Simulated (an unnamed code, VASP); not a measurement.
## BiBF2 in VASP and in the unnamed code

```
B Bi F
1.0
     3.78856    0.00000    0.00000
    -1.89428    3.28099    0.00000
     0.00000    0.00000   32.00000
B Bi F
1 1 2
Direct
  0.33333 0.66667 0.51208
  0.66667 0.33333 0.48792
  0.33333 0.66667 0.55615
  0.66667 0.33333 0.42385
```

The cell was built by a generator and needn't be a form met in nature.

Alike in both runs: task single point; functional PBE; dispersion D3(BJ); k mesh 6 × 6 × 1; occupations gaussian, width 0.1 eV; no spin polarisation.

```csv
,VASP,unnamed code
version,VASP 6.6.1,unnamed code
potentials or method,"VASP PAW PBE potentials, release 64 (B, Bi_d, F)","scalar-relativistic, plane waves, PAW"
plane-wave cutoff (eV),520,420
valence electrons in the cell,32,32
```

```csv
,VASP,unnamed code,unnamed code less VASP
gap on the k mesh at the Fermi level (eV),0.18,0.19,+0.010
least direct gap on the mesh (eV),0.18,0.19,+0.010
rms of the force components (eV/Å),0.270,0.360,+0.0897
```

Atom by atom the forces differ by 0.096 eV/Å (rms over components).

Caveats: spin-orbit coupling is left out, which as a rule narrows the gap of such compounds by several tenths of an eV. As with any semilocal functional, this PBE gap is likely too small.

Time and hardware:

- unnamed code: 7.2 s of wall time on 1 thread of an Arm Neoverse V1, started by `dft run input.yaml --threads 1 --pin off --max-ram 3072MiB --backend cpu --events-out ev --progress --plain --runs-dir out`.

Each time is that of a single run on a shared host, so it is rough. A run may also have computed things that aren't shown. The unnamed code was a development build.
